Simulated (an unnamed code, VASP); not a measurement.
# MoS2 in two plane-wave programs

Aim: how closely do two programs agree when they are given the same cell, functional and k mesh? The cell is taken from a series of runs on this material, whose earlier steps may have relaxed, scaled, displaced or heated it; both programs get it as it stands.

Method: plane waves, with VASP 6.6.1 beside it; zone-centre phonons at PBEsol, in the unnamed code.

## (1) Set-up

The cell holds 3 atoms: 1 Mo and 2 S. Its edges and angles: a = 3.172 Å, b = 3.172 Å, c = 30.000 Å, α = 90.0°, β = 90.0°, γ = 120.0°. Vacuum lies along c.

As a file:

```cif
data_structure
_symmetry_space_group_name_H-M 'P 1'
_symmetry_Int_Tables_number 1
_cell_length_a 3.1720
_cell_length_b 3.1720
_cell_length_c 30.0000
_cell_angle_alpha 90.000
_cell_angle_beta 90.000
_cell_angle_gamma 120.000
_cell_volume 261.41
loop_
_atom_site_label
_atom_site_type_symbol
_atom_site_fract_x
_atom_site_fract_y
_atom_site_fract_z
_atom_site_occupancy
Mo1 Mo 0.33333 0.66667 0.33333 1
S2 S 0.66667 0.33333 0.38492 1
S3 S 0.66667 0.33333 0.28174 1
```

## (2) VASP: zone-centre phonons, PBEsol

Second derivatives magnify differences that forces hide, and they need a tight electronic threshold.

Lines of VASP's logs that name or quote its potential files are left out.

INCAR

```
SYSTEM = MoS2
PREC = Accurate
ENCUT = 500
EDIFF = 1E-08
NELM = 120
ISMEAR = 0
SIGMA = 0.01
LREAL = .FALSE.
ALGO = Normal
GGA = PS
NBANDS = 19
LASPH = .TRUE.
LORBIT = 11
LWAVE = .FALSE.
LCHARG = .FALSE.
ISIF = 2
IBRION = 8
GGA_COMPAT = .FALSE.
EFERMI = MIDGAP
NELMDL = -8
KPAR = 2
```

POSCAR

```
MoS2
1.0
    3.1720060648      0.0000000000      0.0000000000
   -1.5860030324      2.7470378331      0.0000000000
    0.0000000000      0.0000000000     30.0000000000
Mo S
1 2
Direct
    0.3333333333      0.6666666667      0.3333333333
    0.6666666666      0.3333333334      0.3849222402
    0.6666666666      0.3333333334      0.2817444263
```

KPOINTS

```
Automatic mesh
0
Gamma
12 12 1
0 0 0
```

The projector-augmented-wave data sets are Mo_sv and S (PBE family, release 64).

Run with:

```
$ mpirun -np 2 vasp_std
```

Numbers of over 12 decimals in the logs are rounded to 6 here.

The log of the run:

```text
[banner, memory and clock lines left out]
running    2 mpi-ranks, on    1 nodes
 distrk:  each k-point on    1 cores,    2 groups
 distr:  one band on    1 cores,    1 groups

 POSCAR found type information on POSCAR MoS
 POSCAR found :  2 types and       3 ions
|                                                                             |
|               ----> ADVICE to this user running VASP <----                  |
|                                                                             |
|     You enforced a specific xc type in the INCAR file but a different       |
|     [... a line on the potential file left out ...]
|     I HOPE YOU KNOW WHAT YOU ARE DOING!                                     |
|                                                                             |

 LDA part: xc-table for (Slater+PW92), standard interpolation
 POSCAR, INCAR and KPOINTS ok, starting setup
 FFT: planning ... GRIDC
 FFT: planning ... GRID_SOFT
 FFT: planning ... GRID
 WAVECAR not read
 entering main loop
       N       E                     dE             d eps       ncg     rms          rms(c)
DAV:   1     0.152902380405E+03    0.15290E+03   -0.12776E+04  1018   0.100E+03
DAV:   2    -0.105467609870E+02   -0.16345E+03   -0.15906E+03  1008   0.215E+02
DAV:   3    -0.247323443368E+02   -0.14186E+02   -0.14114E+02   965   0.584E+01
DAV:   4    -0.249146576029E+02   -0.18231E+00   -0.18156E+00   936   0.754E+00
DAV:   5    -0.249187587493E+02   -0.41011E-02   -0.41005E-02   983   0.109E+00
DAV:   6    -0.249189028904E+02   -0.14414E-03   -0.14414E-03   973   0.184E-01
DAV:   7    -0.249189084519E+02   -0.55615E-05   -0.55613E-05  1003   0.325E-02
DAV:   8    -0.249189087491E+02   -0.29719E-06   -0.29713E-06   981   0.692E-03    0.253E+01
DAV:   9    -0.237992709972E+02    0.11196E+01   -0.10630E+01   772   0.203E+01    0.879E+00
DAV:  10    -0.236260718597E+02    0.17320E+00   -0.51462E+00   794   0.131E+01    0.604E+00
DAV:  11    -0.234195749801E+02    0.20650E+00   -0.10698E+00   803   0.639E+00    0.158E+00
DAV:  12    -0.234199521928E+02   -0.37721E-03   -0.40876E-02   925   0.123E+00    0.871E-01
DAV:  13    -0.234158157268E+02    0.41365E-02   -0.21970E-02   822   0.961E-01    0.138E-01
DAV:  14    -0.234155419424E+02    0.27378E-03   -0.76444E-04   812   0.196E-01    0.555E-02
[...]
DAV:  23    -0.234159652977E+02   -0.72044E-05   -0.18542E-07   750   0.131E-03    0.545E-04
DAV:  24    -0.234159700471E+02   -0.47494E-05   -0.13708E-07   847   0.932E-04    0.507E-04
DAV:  25    -0.234159716112E+02   -0.15641E-05   -0.22229E-08   819   0.475E-04    0.219E-04
DAV:  26    -0.234159723265E+02   -0.71532E-06   -0.50438E-09   714   0.244E-04    0.158E-04
DAV:  27    -0.234159725220E+02   -0.19545E-06   -0.19879E-10   666   0.985E-05    0.690E-05
DAV:  28    -0.234159725767E+02   -0.54692E-07    0.53147E-10   548   0.586E-05    0.321E-05
DAV:  29    -0.234159725868E+02   -0.10135E-07    0.75833E-10   487   0.229E-05    0.160E-05
DAV:  30    -0.234159725911E+02   -0.42769E-08    0.73398E-10   463   0.218E-05
   1 F= -.23415973E+02 E0= -.23415973E+02  d E =0.000000E+00
 Linear response reoptimize wavefunctions to high precision
DAV:   1    -0.234159725920E+02   -0.93632E-09    0.76531E-10   513   0.973E-06
DAV:   2    -0.234159725920E+02   -0.32742E-10    0.77998E-10   499   0.339E-06
 Linear response DOF=           4
 Linear response progress:
  Degree of freedom:   1/  4
       N       E                     dE             d eps       ncg     rms          rms(c)
RMM:   1    -0.770147420515E+00   -0.77015E+00    0.36637E+00  3086   0.202E+01
RMM:   2    -0.566334249385E+00    0.20381E+00   -0.27558E-01  4226   0.350E+00    0.194E-01
RMM:   3    -0.565297892340E+00    0.10364E-02   -0.77846E-03  5311   0.533E-01    0.107E-01
RMM:   4    -0.564108300338E+00    0.11896E-02   -0.86755E-04  6145   0.179E-01    0.355E-02
RMM:   5    -0.563950115041E+00    0.15819E-03   -0.82870E-05  6401   0.521E-02    0.717E-03
RMM:   6    -0.564025699393E+00   -0.75584E-04   -0.33783E-05  5881   0.178E-02    0.194E-03
RMM:   7    -0.564056651016E+00   -0.30952E-04   -0.21645E-05  6209   0.728E-03    0.994E-04
RMM:   8    -0.564061060202E+00   -0.44092E-05   -0.14444E-05  6331   0.321E-03    0.402E-04
RMM:   9    -0.564057848208E+00    0.32120E-05   -0.72522E-06  6175   0.173E-03    0.134E-04
RMM:  10    -0.564060683190E+00   -0.28350E-05   -0.46955E-06  6028   0.921E-04    0.525E-05
RMM:  11    -0.564061519654E+00   -0.83646E-06   -0.20279E-06  6473   0.504E-04    0.258E-05
RMM:  12    -0.564062051426E+00   -0.53177E-06   -0.12452E-06  6451   0.305E-04    0.903E-06
RMM:  13    -0.564062281270E+00   -0.22984E-06   -0.74005E-07  6620   0.194E-04    0.321E-06
RMM:  14    -0.564062290217E+00   -0.89474E-08   -0.41835E-07  6610   0.131E-04    0.359E-06
RMM:  15    -0.564062356234E+00   -0.66017E-07   -0.24563E-07  6380   0.102E-04    0.291E-06
RMM:  16    -0.564062413045E+00   -0.56811E-07   -0.12414E-07  6458   0.847E-05    0.191E-06
RMM:  17    -0.564062508610E+00   -0.95565E-07   -0.78797E-08  6252   0.770E-05    0.177E-06
RMM:  18    -0.564062451317E+00    0.57293E-07   -0.40328E-08  5840   0.696E-05    0.990E-07
RMM:  19    -0.564062463868E+00   -0.12551E-07   -0.35286E-08  5240   0.639E-05    0.751E-07
RMM:  20    -0.564062471000E+00   -0.71322E-08   -0.23160E-08  5027   0.620E-05    0.607E-07
 first order change of Fermi-energy  -0.31335E-03
 force on displaced ion       1 direction 1 : -20.555   0.000   0.000
 Linear response progress:
  Degree of freedom:   2/  4
       N       E                     dE             d eps       ncg     rms          rms(c)
RMM:   1    -0.960658991682E+00   -0.96066E+00    0.41801E+00   834   0.204E+01
RMM:   2    -0.762378826431E+00    0.19828E+00   -0.28827E-01  1093   0.334E+00    0.201E-01
RMM:   3    -0.760864268728E+00    0.15146E-02   -0.69091E-03  1244   0.528E-01    0.124E-01
RMM:   4    -0.759552487703E+00    0.13118E-02   -0.55993E-04  1438   0.169E-01    0.619E-02
RMM:   5    -0.759164072650E+00    0.38842E-03    0.94009E-05  1573   0.513E-02    0.879E-03
RMM:   6    -0.759271167786E+00   -0.10710E-03    0.12623E-05  1294   0.167E-02    0.548E-03
RMM:   7    -0.759282840665E+00   -0.11673E-04   -0.73546E-07  1382   0.589E-03    0.177E-03
RMM:   8    -0.759294731013E+00   -0.11890E-04    0.90672E-06  1398   0.276E-03    0.102E-03
RMM:   9    -0.759297319224E+00   -0.25882E-05    0.37610E-07  1455   0.105E-03    0.352E-04
RMM:  10    -0.759297336959E+00   -0.17735E-07   -0.10577E-06  1480   0.478E-04    0.131E-04
RMM:  11    -0.759297286443E+00    0.50516E-07    0.19912E-07  1311   0.373E-04    0.737E-05
RMM:  12    -0.759296950433E+00    0.33601E-06   -0.12513E-08  1410   0.208E-04    0.522E-05
RMM:  13    -0.759296944919E+00    0.55144E-08   -0.80664E-08  1360   0.229E-04    0.245E-05
 first order change of Fermi-energy   0.16044E-03
 force on displaced ion       1 direction 3 :   0.000   0.000 -30.916
 Linear response progress:
  Degree of freedom:   3/  4
       N       E                     dE             d eps       ncg     rms          rms(c)
RMM:   1    -0.105641647481E+00   -0.10564E+00   -0.12684E-01  6951   0.177E+00
RMM:   2    -0.912236366535E-01    0.14418E-01   -0.11616E-02  4741   0.554E-01    0.125E-01
RMM:   3    -0.915743713865E-01   -0.35073E-03   -0.47297E-04  4846   0.124E-01    0.709E-02
RMM:   4    -0.918169694159E-01   -0.24260E-03   -0.66001E-05  4935   0.492E-02    0.141E-02
RMM:   5    -0.918001509258E-01    0.16818E-04   -0.35490E-06  5261   0.107E-02    0.577E-03
RMM:   6    -0.917798291238E-01    0.20322E-04   -0.44334E-07  5108   0.392E-03    0.190E-03
RMM:   7    -0.917892139593E-01   -0.93848E-05    0.13461E-08  5023   0.140E-03    0.498E-04
RMM:   8    -0.917887977338E-01    0.41623E-06    0.28241E-07  5320   0.371E-04    0.141E-04
RMM:   9    -0.917881770830E-01    0.62065E-06    0.19004E-07  5203   0.154E-04    0.414E-05
RMM:  10    -0.917879089767E-01    0.26811E-06    0.20014E-07  5204   0.117E-04    0.154E-05
RMM:  11    -0.917880134038E-01   -0.10443E-06    0.73782E-08  5421   0.833E-05    0.530E-06
RMM:  12    -0.917880495239E-01   -0.36120E-07    0.23136E-07  5608   0.751E-05    0.124E-06
RMM:  13    -0.917880503573E-01   -0.83343E-09    0.19423E-07  5331   0.697E-05    0.750E-07
RMM:  14    -0.917880465064E-01    0.38509E-08    0.23075E-07  4299   0.687E-05    0.396E-07
RMM:  15    -0.917880470343E-01   -0.52796E-09    0.19151E-07  3965   0.686E-05    0.120E-07
RMM:  16    -0.917880467517E-01    0.28260E-09    0.19194E-07  3778   0.686E-05    0.267E-07
RMM:  17    -0.917880471108E-01   -0.35904E-09    0.22306E-07  3597   0.685E-05    0.202E-07
RMM:  18    -0.917880470688E-01    0.41951E-10    0.16976E-07  3609   0.685E-05    0.162E-07
RMM:  19    -0.917880478434E-01   -0.77462E-09    0.17882E-07  3779   0.685E-05    0.177E-07
RMM:  20    -0.917880475362E-01    0.30726E-09    0.18744E-07  3694   0.685E-05    0.199E-07
RMM:  21    -0.917880476787E-01   -0.14254E-09    0.20400E-07  3701   0.685E-05    0.640E-08
 first order change of Fermi-energy   0.14750E-03
 force on displaced ion       2 direction 1 :  -9.866   0.000   0.000
 Linear response progress:
  Degree of freedom:   4/  4
       N       E                     dE             d eps       ncg     rms          rms(c)
RMM:   1    -0.173643117985E+00   -0.17364E+00   -0.11905E-01  1792   0.187E+00
RMM:   2    -0.156444651931E+00    0.17198E-01   -0.14425E-02  1219   0.602E-01    0.353E-01
RMM:   3    -0.156537339680E+00   -0.92688E-04   -0.11133E-03  1154   0.181E-01    0.259E-01
RMM:   4    -0.156732870669E+00   -0.19553E-03   -0.43197E-04  1133   0.119E-01    0.581E-02
RMM:   5    -0.156676451535E+00    0.56419E-04   -0.18288E-04  1121   0.823E-02    0.277E-02
RMM:   6    -0.156693381761E+00   -0.16930E-04   -0.11326E-05  1191   0.212E-02    0.603E-03
RMM:   7    -0.156696430099E+00   -0.30483E-05   -0.87525E-07  1282   0.558E-03    0.299E-03
RMM:   8    -0.156699532157E+00   -0.31021E-05   -0.35775E-08  1246   0.141E-03    0.125E-03
RMM:   9    -0.156702862391E+00   -0.33302E-05   -0.10684E-08  1200   0.831E-04    0.516E-04
RMM:  10    -0.156705595548E+00   -0.27332E-05   -0.31147E-08  1283   0.455E-04    0.182E-04
RMM:  11    -0.156708310980E+00   -0.27154E-05   -0.37908E-08  1244   0.492E-04    0.189E-04
RMM:  12    -0.156709900636E+00   -0.15897E-05   -0.79299E-08  1295   0.310E-04    0.664E-05
RMM:  13    -0.156710787512E+00   -0.88688E-06   -0.99636E-08  1286   0.205E-04    0.380E-05
RMM:  14    -0.156710932480E+00   -0.14497E-06   -0.60904E-08  1356   0.165E-04    0.323E-05
[...]
RMM:  18    -0.156710995313E+00    0.75263E-10   -0.15299E-07  1378   0.796E-05    0.252E-06
RMM:  19    -0.156711006180E+00   -0.10867E-07   -0.85987E-08  1287   0.729E-05    0.129E-06
RMM:  20    -0.156711008522E+00   -0.23419E-08   -0.12942E-07  1269   0.714E-05    0.725E-07
RMM:  21    -0.156711009063E+00   -0.54128E-09   -0.14882E-07  1236   0.678E-05    0.833E-07
RMM:  22    -0.156711008949E+00    0.11439E-09   -0.12873E-07  1201   0.665E-05    0.133E-07
RMM:  23    -0.156711009056E+00   -0.10711E-09   -0.11137E-07  1148   0.657E-05    0.139E-07
RMM:  24    -0.156711009234E+00   -0.17786E-09   -0.12822E-07  1064   0.655E-05    0.156E-07
RMM:  25    -0.156711009143E+00    0.90745E-10   -0.14904E-07  1065   0.654E-05    0.132E-07
 first order change of Fermi-energy   0.19568E+00
 force on displaced ion       2 direction 3 :   0.000   0.000 -17.396
 Linear response finished
```

OUTCAR, selected parts (step 2):

```text
ion  position               nearest neighbor table
   1  0.333  0.667  0.333-   2 2.40   2 2.40   2 2.40   3 2.40   3 2.40   3 2.40
   2  0.667  0.333  0.385-   1 2.40   1 2.40   1 2.40
   3  0.667  0.333  0.282-   1 2.40   1 2.40   1 2.40

  LATTYP: Found a hexagonal cell.
 ALAT       =     3.1720060648
 C/A-ratio  =     9.4577372764

 Subroutine GETGRP returns: Found 12 space group operations
 (whereof  6 operations were pure point group operations)

The static configuration has the point symmetry C_3v.
 The point group associated with its full space group is D_3h.

 Found     19 irreducible k-points:

   k-points           NKPTS =     19   k-points in BZ     NKDIM =     19   number of bands    NBANDS=     19

   dimension x,y,z NGX =    24 NGY =   24 NGZ =  224
   dimension x,y,z NGXF=    48 NGYF=   48 NGZF=  448

   ENCUT  =  500.0 eV  36.75 Ry    6.06 a.u.   5.78  5.78 54.70*2*pi/ulx,y,z

   NELECT =      26.0000    total number of electrons

 k-points in reciprocal lattice and weights: Automatic mesh
   0.00000000  0.00000000  0.00000000       0.007
   0.08333333  0.00000000  0.00000000       0.042
   0.16666667 -0.00000000  0.00000000       0.042
   0.25000000 -0.00000000  0.00000000       0.042
   0.33333333  0.00000000  0.00000000       0.042
   0.41666667 -0.00000000  0.00000000       0.042
   0.50000000 -0.00000000  0.00000000       0.021
   0.08333333  0.08333333  0.00000000       0.042
   0.16666667  0.08333333  0.00000000       0.083
[...]
0.33333333  0.25000000  0.00000000       0.083
   0.33333333  0.33333333  0.00000000       0.014

 average (electrostatic) potential at core
       1 -84.6533       2 -94.5997       3 -94.5997

  Total       -0.9164575     -0.9164575     -0.0198116      0.0000000      0.0000000      0.0000000
  in kB       -5.6169814     -5.6169814     -0.1214258      0.0000000      0.0000000      0.0000000
  external PRESSURE =      -3.7851295 kB  Pullay stress =       0.0000000 kB

  energy-cutoff  :      500.00
  volume of cell :      261.41
      direct lattice vectors                 reciprocal lattice vectors
     3.172006065  0.000000000  0.000000000     0.315257909  0.182014239  0.000000000
    -1.586003032  2.747037833  0.000000000     0.000000000  0.364028477  0.000000000
     0.000000000  0.000000000 30.000000000     0.000000000  0.000000000  0.033333333

 POSITION                                       TOTAL-FORCE (eV/Angst)
 -----------------------------------------------------------------------------------
     -0.00000      1.83136     10.00000         0.000000      0.000000      0.000000
      1.58600      0.91568     11.54767        -0.000000      0.000000      0.001041
      1.58600      0.91568      8.45233        -0.000000     -0.000000     -0.001041
 -----------------------------------------------------------------------------------
    total drift:                                0.000001     -0.000000      0.000074

 Eigenvectors and eigenvalues of the dynamical matrix
 ----------------------------------------------------

   1 f  =   14.021917 THz    88.102305 2PiTHz  467.720818 cm-1    57.989965 meV
             X         Y         Z           dx          dy          dz
     -0.000000  1.831359 10.000000    -0.000000    0.000000   -0.632895
      1.586003  0.915679 11.547667     0.000000   -0.000000    0.547468
      1.586003  0.915679  8.452333     0.000000   -0.000000    0.547468

   2 f  =   12.137583 THz    76.262681 2PiTHz  404.866175 cm-1    50.196986 meV
             X         Y         Z           dx          dy          dz
     -0.000000  1.831359 10.000000    -0.000000    0.000000    0.000000
      1.586003  0.915679 11.547667     0.000000   -0.000000    0.707107
      1.586003  0.915679  8.452333     0.000000   -0.000000   -0.707107

   3 f  =   11.437182 THz    71.861935 2PiTHz  381.503334 cm-1    47.300364 meV
             X         Y         Z           dx          dy          dz
     -0.000000  1.831359 10.000000    -0.000015    0.632686   -0.000000
      1.586003  0.915679 11.547667     0.000013   -0.547589   -0.000000
      1.586003  0.915679  8.452333     0.000013   -0.547589    0.000000

   4 f  =   11.437182 THz    71.861935 2PiTHz  381.503334 cm-1    47.300364 meV
             X         Y         Z           dx          dy          dz
     -0.000000  1.831359 10.000000     0.632686    0.000015   -0.000000
      1.586003  0.915679 11.547667    -0.547589   -0.000013    0.000000
      1.586003  0.915679  8.452333    -0.547589   -0.000013   -0.000000

   5 f  =    8.481930 THz    53.293535 2PiTHz  282.926716 cm-1    35.078426 meV
             X         Y         Z           dx          dy          dz
     -0.000000  1.831359 10.000000     0.000000    0.000000   -0.000000
      1.586003  0.915679 11.547667     0.000004   -0.707107    0.000000
      1.586003  0.915679  8.452333    -0.000004    0.707107   -0.000000

   6 f  =    8.481930 THz    53.293535 2PiTHz  282.926716 cm-1    35.078426 meV
             X         Y         Z           dx          dy          dz
     -0.000000  1.831359 10.000000    -0.000000    0.000000    0.000000
      1.586003  0.915679 11.547667    -0.707107   -0.000004   -0.000000
      1.586003  0.915679  8.452333     0.707107    0.000004    0.000000

   7 f/i=    0.001259 THz     0.007913 2PiTHz    0.042007 cm-1     0.005208 meV
             X         Y         Z           dx          dy          dz
     -0.000000  1.831359 10.000000    -0.000000    0.000000   -0.774237
      1.586003  0.915679 11.547667    -0.000000    0.000000   -0.447525
      1.586003  0.915679  8.452333    -0.000000    0.000000   -0.447525

   8 f/i=    0.004118 THz     0.025873 2PiTHz    0.137355 cm-1     0.017030 meV
             X         Y         Z           dx          dy          dz
     -0.000000  1.831359 10.000000     0.637241   -0.440037   -0.000000
      1.586003  0.915679 11.547667     0.368135   -0.254210   -0.000000
      1.586003  0.915679  8.452333     0.368135   -0.254210   -0.000000

   9 f/i=    0.004118 THz     0.025873 2PiTHz    0.137355 cm-1     0.017030 meV
             X         Y         Z           dx          dy          dz
     -0.000000  1.831359 10.000000     0.440037    0.637241    0.000000
      1.586003  0.915679 11.547667     0.254210    0.368135    0.000000
      1.586003  0.915679  8.452333     0.254210    0.368135    0.000000

 ELASTIC MODULI CONTR FROM IONIC RELAXATION (kBar)
 Direction    XX          YY          ZZ          XY          YZ          ZX
 --------------------------------------------------------------------------------
 XX         -78.2856    -55.9907   -195.0289     -0.0000     -0.0000      0.0000
 YY         -55.9907    -78.2856   -195.0289      0.0000      0.0000     -0.0000
 ZZ        -195.0289   -195.0289   -566.5375     -0.0000     -0.0000     -0.0000
 XY          -0.0000      0.0000     -0.0000    -11.1474      0.0000      0.0000
 YZ          -0.0000      0.0000     -0.0000      0.0000   -297.0264     -0.0000
 ZX           0.0000     -0.0000     -0.0000      0.0000     -0.0000   -236.0755
 --------------------------------------------------------------------------------
```

(Part 1 of 2 ends here.)

[Lines on the potential files, build, host, timing and source positions are cut from VASP's logs without a mark.]

[Logs are printed without paths, hosts, clocks, repeated set-up lines and the standing remarks that a program may print on its own settings, such as how far it seeks lower states.]

[Hosts, paths, dates, database ids (printed as entryN), source tags and the programs' standing remarks are cut or masked in the printed files.]
